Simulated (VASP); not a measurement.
A periodic (110) film of SiC (zinc blende) under uniaxial in-plane strain, normal axis and ions relaxed with PBEsol. Gaps from PBEsol in VASP (PAW), over mesh and path in the film cell's folded zone.

| strain (%) | gap (eV) |
|---|---|
| -1 | 1.110 |
| +1 | 1.163 |

### Question
Take the line through the two rows and predict the gap at -2 %.

### Answer
The slope is 0.026 eV per cent, which gives 1.137 + (0.026)(-2) = 1.08 eV. The run gave 0.98 eV, -0.10 eV from the line, so the dependence isn't linear over this range. The unstrained crystal has a gap of 1.234 eV, above both rows: strain of either sign lowers the gap, as it splits the band edges, and a line drawn across zero strain misses this.

Runs of the series that failed, ran out of time, didn't relax or are held back are left out.

The compound is SiC in the zinc blende structure. Strain is along [001], counted from the cubic cell with a = 4.36 Å, and the other in-plane axis is held fixed.
